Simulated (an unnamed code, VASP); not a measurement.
**Cross-check of TiS2 (1T-TiS2, 3 layers, AA stacking) between VASP and the unnamed code**

One calculation is typed for both programs; each brings its own data sets. How far apart do they land? The structure shown is the end of the unnamed-code relaxation below.

Program: the unnamed code. Level of theory: plane waves, with VASP 6.6.1 beside it; PBE with D3(BJ). Results are calculated unless marked as measured.

### Step 1. Set-up

The cell holds 9 atoms: 6 S and 3 Ti. Its edges and angles: a = 3.361 Å, b = 3.361 Å, c = 32.942 Å, α = 90.0°, β = 90.0°, γ = 120.0°. Vacuum lies along c.

### Step 2. The unnamed code: relaxation, PBE with D3(BJ)

The unnamed code runs on its default PAW (the set named soft_2) files.

This run makes the geometry at which the two programs are then compared.

The input, input.yaml:

```yaml
crystal:
  lattice:
    - [3.41, 0.0, 0.0]
    - [-1.705, 2.9531466269, 0.0]
    - [0.0, 0.0, 32.9416486768]
  atoms:
    - { symbol: S, position: [0.6666666667, 0.3333333333, 0.2580320154] }
    - { symbol: Ti, position: [0.0, 0.0, 0.3052956318] }
    - { symbol: S, position: [0.3333333333, 0.6666666667, 0.3525592482] }
    - { symbol: S, position: [0.6666666667, 0.3333333333, 0.4527363836] }
    - { symbol: Ti, position: [0.0, 0.0, 0.5] }
    - { symbol: S, position: [0.3333333333, 0.6666666667, 0.5472636164] }
    - { symbol: S, position: [0.6666666667, 0.3333333333, 0.6474407518] }
    - { symbol: Ti, position: [0.0, 0.0, 0.6947043682] }
    - { symbol: S, position: [0.3333333333, 0.6666666667, 0.7419679846] }
kpoints:
  mp_grid: { grid: [12, 12, 1] }
hamiltonian:
  xc: pbe
  dispersion: d3bj
scf:
  occupations: { method: fermi_dirac, width: 0.05 }
  convergence: { dr2_threshold: 1.0e-08 }
efield:
  axis: 3
  dipole_correction: true
  ramp_position: 0.97
  ramp_width: 0.04
relax:
  f_tol: 0.01
  cell: { fix: [c, alpha, beta] }
output:
  write_potential: true
  write_density: true
  volumetric_format: npy
```

The run is started by

```bash
$ dft run input.yaml --threads 4 --pin off --max-ram 8192MiB --backend cpu --events-out ev --progress --plain --runs-dir out
```

Numbers of over 12 decimals in the logs are rounded to 6 here.

The program printed:

```text
Warning: relax.cell: scf.convergence.dr2_threshold = 1e-8 eV is looser than the 9e-10 eV advised for a relaxation that steers and ends on the stress (1e-10 eV for each atom of the cell: 9). What an SCF threshold leaves in a stress goes as its square root, and in the free energy as the threshold itself, and one threshold admits the most on a small cell: [figures from the program's tests cut] Set scf.convergence.dr2_threshold to 9e-10 eV or tighter. The threshold is an SCF's pass mark: one that does not reach it within its budget of iterations ends unconverged, or closes short of it on a stop that the run arms, and scf.convergence.dr2_threshold's page says what that costs each kind of run
Engine: dft, aarch64-unknown-linux-gnu
Pseudopotentials: kind: paw
Pseudopotential: S, paw, valence charge 6, recommended cutoff 420 eV (normal), S.paw
Pseudopotential: Ti, paw, valence charge 12, recommended cutoff 420 eV (normal), Ti.paw
Functional definition: PBE
  parameter kappa = 0.804
  parameter beta = 0.066725
  exchange = pbe_x(kappa = kappa, mu = beta*pi^2/3)
  correlation = pbe_c(beta = beta)
Crystal: 9 atoms, lattice volume = 331.730 Å³
Basis set: ecut = 420 eV, 6483 PW (Γ), exchange–correlation on 48×48×450 points (8 copies of the dense FFT grid, shifted against one another)
Bands: 45, of which v1, the nominal top of the filled ones, is band 36 counted from 1 (35 counted from 0)
Symmetry: 6 space group operations
k-points: 19 of 144 (time reversal used)
Non-local potential: S, projectors of the file, l = 0: 2, l = 1: 2, l = 2: 2
Non-local potential: Ti, projectors of the file, l = 0: 3, l = 1: 2, l = 2: 3, l = 3: 1
PAW form: soft (Blöchl's): semilocal exchange-correlation on the pseudo side does not see the compensation charge
PAW one-centre angular grid: S, 110 points (default); XC on 64 Gauss nodes
PAW one-centre angular grid: Ti, 590 points (default); XC on 64 Gauss nodes
Initial density: superposition of atomic densities (neutral atoms: chi_scale 0, normalization atom), corrected by the library's trained network
Initial wavefunctions: pseudopotential atomic-orbital guess
Functional: x = pbe(κ = 0.804, μ = 0.219515), c = pbe(β = 0.066725)
SCF iter   1: F=—  HF=-12925.290473 eV  |F-HF|=—  |Δ(HF+E_count)|=         —  Δρ=1.54e-3  dr2=1.57e-2  ethr=1.77e-3  p=0.001 e·Å  D=3.01e-4 V/Å  ΔV_dip=-0.01 eV  dr2_dipole=1.05e-4  V_vac-E_F(+/−)=5.97/5.98 eV  ⟨swp⟩=6.7  Hψ=3635  notcnv=0
efield: sawtooth ramp at fractional position 0.9700 (set: `efield.ramp_position`, or a place that a band, a saddle search or an elastic batch's reference lends), width 0.0400; the density the first Hamiltonian is built on has a dipole p = 0.001 e·Å; the dipole correction subtracts the counter field D = 3.01e-4 V/Å, which shifts the + side's vacuum level by -0.01 eV against the − side's; the planar-averaged density in the ramp window peaks in size at 3.9e-5 e/Å³
preconditioner: auto → LDOS  [metal: Δε(μ)=0.051 eV  Ē_g=6.203 eV  σ=0.050 eV  W_gap=0.25  n_scr=22 (ndim 8)  ℏωp=14.1 eV  f_vac=0.421  D(μ)=1.96/eV (n_scr^D=10)  β→1.0]
SCF iter   2: F=—  HF=-12925.300502 eV  |F-HF|=—  |Δ(HF+E_count)|=   1.00e-2  Δρ=2.73e-3  dr2=6.32e-2  ethr=2.18e-5  p=-0.000 e·Å  D=-7.94e-5 V/Å  ΔV_dip=0.00 eV  dr2_dipole=1.52e-5  V_vac-E_F(+/−)=6.02/6.01 eV  ⟨swp⟩=2.7  Hψ=1951  notcnv=0  defer=11
SCF iter   3: F=—  HF=-12925.294651 eV  |F-HF|=—  |Δ(HF+E_count)|=   5.85e-3  Δρ=4.85e-4  dr2=1.96e-3  ethr=2.18e-5  p=-0.000 e·Å  D=-2.19e-6 V/Å  ΔV_dip=0.00 eV  dr2_dipole=4.73e-7  V_vac-E_F(+/−)=5.92/5.92 eV  ⟨swp⟩=2.4  Hψ=1354  notcnv=0  defer=11
SCF iter   4: F=—  HF=-12925.294491 eV  |F-HF|=—  |Δ(HF+E_count)|=   1.60e-4  Δρ=8.76e-5  dr2=1.88e-4  ethr=2.72e-6  p=0.000 e·Å  D=2.24e-5 V/Å  ΔV_dip=-0.00 eV  dr2_dipole=4.22e-7  V_vac-E_F(+/−)=5.92/5.92 eV  ⟨swp⟩=1.9  Hψ=1097  notcnv=0  defer=9
SCF iter   5: F=—  HF=-12925.294467 eV  |F-HF|=—  |Δ(HF+E_count)|=   2.35e-5  Δρ=3.49e-5  dr2=1.51e-5  ethr=2.61e-7  p=-0.000 e·Å  D=-2.58e-6 V/Å  ΔV_dip=0.00 eV  dr2_dipole=3.11e-10  V_vac-E_F(+/−)=5.93/5.93 eV  ⟨swp⟩=2.1  Hψ=1268  notcnv=0  defer=9
SCF iter   6: F=—  HF=-12925.294355 eV  |F-HF|=—  |Δ(HF+E_count)|=   1.12e-4  Δρ=1.08e-5  dr2=8.81e-7  ethr=2.09e-8  p=-0.000 e·Å  D=-2.39e-6 V/Å  ΔV_dip=0.00 eV  dr2_dipole=2.69e-9  V_vac-E_F(+/−)=5.93/5.93 eV  ⟨swp⟩=2.0  Hψ=1204  notcnv=0  defer=9
SCF iter   7: F=—  HF=-12925.294196 eV  |F-HF|=—  |Δ(HF+E_count)|=   1.60e-4  Δρ=2.83e-6  dr2=2.15e-8  ethr=1.22e-9  p=-0.000 e·Å  D=-9.28e-7 V/Å  ΔV_dip=0.00 eV  dr2_dipole=1.74e-10  V_vac-E_F(+/−)=5.93/5.93 eV  ⟨swp⟩=2.1  Hψ=1150  notcnv=0
[...]
SCF iter   7: F=—  HF=-12926.183627 eV  |F-HF|=—  |Δ(HF+E_count)|=   1.45e-8  Δρ=2.51e-6  dr2=3.42e-8  ethr=1.39e-11  p=-0.000 e·Å  D=-2.61e-7 V/Å  ΔV_dip=0.00 eV  dr2_dipole=3.82e-13  V_vac-E_F(+/−)=5.84/5.84 eV  ⟨swp⟩=9.4  Hψ=5804  notcnv=0
SCF iter   8: F=-12926.183627 eV  HF=-12926.183627 eV  |F-HF|=7.80e-10  |Δ(HF+E_count)|=  1.26e-10  Δρ=5.79e-7  dr2=4.48e-10  ethr=1.39e-11  p=-0.000 e·Å  D=-3.17e-7 V/Å  ΔV_dip=0.00 eV  dr2_dipole=6.63e-13  V_vac-E_F(+/−)=5.84/5.84 eV  ⟨swp⟩=7.2  Hψ=5480  notcnv=0
[...]
efield: sawtooth ramp at fractional position 0.9700 (set: `efield.ramp_position`, or a place that a band, a saddle search or an elastic batch's reference lends), width 0.0400; the density the first Hamiltonian is built on has a dipole p = -0.000 e·Å; the dipole correction subtracts the counter field D = -3.17e-7 V/Å, which shifts the + side's vacuum level by +0.00 eV against the − side's; the planar-averaged density in the ramp window peaks in size at 6.8e-7 e/Å³
eigensolver tolerance schedule: the retry pair's looser diagonalisation over-reported the residual by 12259.26 of it (diagonalisation noise at an unbounded share of the residual, at the tolerance the schedule requests for it); recorded, not acted on — ethr = c·dr2/N_el stays at c = 1.0e-1
preconditioner: auto → LDOS  [metal: Δε(μ)=0.042 eV  Ē_g=6.643 eV  σ=0.050 eV  W_gap=0.20  n_scr=22 (ndim 8)  ℏωp=14.3 eV  f_vac=0.478  D(μ)=1.06/eV (n_scr^D=8)  β→1.0]
SCF iter   2: F=—  HF=-12926.183340 eV  |F-HF|=—  |Δ(HF+E_count)|=   3.73e-4  Δρ=3.95e-6  dr2=1.02e-7  ethr=1.29e-10  p=-0.000 e·Å  D=-4.01e-7 V/Å  ΔV_dip=0.00 eV  dr2_dipole=1.44e-12  V_vac-E_F(+/−)=5.84/5.84 eV  ⟨swp⟩=4.1  Hψ=2648  notcnv=0
SCF iter   3: F=—  HF=-12926.183340 eV  |F-HF|=—  |Δ(HF+E_count)|=  7.46e-11  Δρ=4.84e-6  dr2=1.76e-7  ethr=1.29e-10  p=-0.000 e·Å  D=-6.01e-7 V/Å  ΔV_dip=0.00 eV  dr2_dipole=3.31e-11  V_vac-E_F(+/−)=5.84/5.84 eV  ⟨swp⟩=2.0  Hψ=1236  notcnv=0
SCF iter   4: F=-12926.183340 eV  HF=-12926.183340 eV  |F-HF|=3.97e-9  |Δ(HF+E_count)|=   1.50e-8  Δρ=9.27e-7  dr2=5.18e-9  ethr=1.39e-11  p=-0.000 e·Å  D=-3.68e-7 V/Å  ΔV_dip=0.00 eV  dr2_dipole=2.25e-12  V_vac-E_F(+/−)=5.84/5.84 eV  ⟨swp⟩=10.1  Hψ=6330  notcnv=0
SCF 10 converged in 4 iterations: F = -12926.183340 eV  dr2 = 5.18e-9
relax step  10: F+E_penalty+E_count = -12926.18334009 eV  Δ(F+E_penalty+E_count) = +2.865e-4 eV  max|allowed force component| = 9.431e-4 eV/Å  Δτ_max = 0.0000 Å  P = +0.007 GPa  Ω = 322.342 Å³  fix = [c, alpha, beta]  reactions: c +0.008 GPa  stress off target by 6.21e-3 GPa on what of the cell is left free  SCF on the basis re-selected at this cell (its energy is not comparable with the rows above)  (4 SCF iters)
basis re-selected at this cell: Δ(F+E_penalty+E_count) = +2.865e-4 eV, ΔP = +0.001 GPa vs the last step (what re-selecting the basis moved, of the pressure what is left beyond the Pulay correction that the steps carried, after the strain that the cell walked since its last selection, with what the two solves' SCF thresholds leave and, on support functions, any second-order correction that the steps lacked; it is no m [...]
SCF converged after 4 iterations
Free energy (F): -12926.183340 eV
Harris-Foulkes:  -12926.183340 eV  (|F-HF|=3.97e-9)
Internal energy: -12926.174345 eV  (E = F + TS)
E sigma→0 (E₀):  -12926.178842 eV
Entropy (-TS):   -0.008995 eV (-0.999 meV/atom)
Fermi energy:    1.423625 eV
Dipole field:    D = 0.000001 V/Å  (p = 0.000002 e·Å, saw-weighted, corrected)
Work function:   Φ+ = 5.8368 eV   Φ− = 5.8368 eV
Levels:          The Fermi level and band energies are counted from a zero that moves with the ramp; work functions are not
--- Per-component energies (eV) ---
  E_band       = -1101.769903
  E_kinetic    = 1460.015031
  E_local      = -72480.902922  (includes V_loc(G=0)·N_el)
  E_nonlocal   = 188.540062
  E_hartree    = 35581.082446
  E_xc         = -878.801268
  E_vxc        = -895.393022  (∫ρ·V_xc dr)
  E_paw        = -6740.852913  (= ΣΔE_a)
  E_vpaw       = -536.192970  (= ΣTr[D̂ρ^β])
  E_aug_tail   = 0.000411  (compensation charges beyond the density's cutoff)
  E_efield     = 0.000000  (sawtooth field / dipole correction)
  E_vefield    = -0.000029  (∫n·V_field dr)
  E_ewald      = 29948.001223
  E_disp       = -3.256415  (pairwise vdW)
  E_smearing   = -0.008995  (= −TS)
  E_closure    = 0.000000  (closes the sum)
  Σ components = -12926.183340   (vs F -12926.183340, Δ=0.00e0)
--- Forces (eV/Å), atoms counted from 1 ---
  atom   1  S      0.00000000     0.00000000    -0.00094321
  atom   2  Ti     0.00000000    -0.00000000    -0.00084162
  atom   3  S      0.00000000    -0.00000000    -0.00004905
  atom   4  S      0.00000000     0.00000000    -0.00091897
  atom   5  Ti     0.00000000     0.00000000     0.00000073
  atom   6  S      0.00000000    -0.00000000     0.00094259
  atom   7  S      0.00000000     0.00000000     0.00003273
  atom   8  Ti     0.00000000     0.00000000     0.00085539
  atom   9  S      0.00000000    -0.00000000     0.00092002
  max |Σ_I F_I| component: 1.40e-6 eV/Å
--- Stress (GPa, compression-positive) ---
        0.006205       0.000000       0.000000
        0.000000       0.006205       0.000000
        0.000000       0.000000       0.007805
  P = ⅓ Tr σ = 0.0067 GPa (0.067 kbar)
--- Band table (eV; the first three rows and the last of 19) ---
  k-point 0: bands = [... 32 lower, 1.5529, 1.5529, 1.6158, 1.6158, 1.9794, 1.9794, 1.9898, 1.9898, ... 5 higher]
  k-point 1: bands = [... 32 lower, 1.0344, 1.1131, 1.1405, 1.2049, 2.1438, 2.1481, 2.1607, 2.3578, ... 5 higher]
  k-point 2: bands = [... 32 lower, 0.5283, 0.6458, 0.7201, 1.0478, 2.0271, 2.0838, 2.1094, 2.7811, ... 5 higher]
  k-point 18: bands = [... 32 lower, -0.9958, -0.9958, -0.8343, -0.8343, 2.7444, 2.7547, 2.7592, 3.0176, ... 5 higher]
--- Relaxed structure (9 steps of the walk, 9 accepted, 1 SCFs on fresh bases) ---
  F+E_penalty+E_count = -12926.18334009 eV   max|allowed force component| = 9.431e-4 eV/Å   (the final SCF, on the basis selected at the relaxed cell)
  cell:  # Å, volume = 322.3416 Å³
    - [3.361400, 0, 0]
    - [-1.680700, 2.911058, 0]
    - [0, 0, 32.9416486768]
  atoms:
    - { symbol: S, position: [0.666667, 0.333333, 0.287626] }
    - { symbol: Ti, position: [3.7561554911491055e-17, 1.0731872831854572e-17, 0.331293] }
    - { symbol: S, position: [0.333333, 0.666667, 0.374579] }
    - { symbol: S, position: [0.666667, 0.333333, 0.456626] }
    - { symbol: Ti, position: [0, 0, 0.500000] }
    - { symbol: S, position: [0.333333, 0.666667, 0.543373] }
    - { symbol: S, position: [0.666667, 0.333333, 0.625421] }
    - { symbol: Ti, position: [-3.7561047350919713e-17, -1.0731727814548474e-17, 0.668708] }
    - { symbol: S, position: [0.333333, 0.666667, 0.712375] }
```

Run time: 65 s. Hardware: 4 threads of Arm Neoverse V2, shared host; peak memory 0.78 GiB.

[end of part 1 of 2]

[Lines on the potential files, build, host, timing and source positions are cut from VASP's logs without a mark.]

[Logs are printed without paths, hosts, clocks, repeated set-up lines and the standing remarks that a program may print on its own settings, such as how far it seeks lower states.]

[Hosts, paths, dates, database ids (printed as entryN), source tags and the programs' standing remarks are cut or masked in the printed files.]

[VASP runs that did not converge can be left out without a line of their own.]
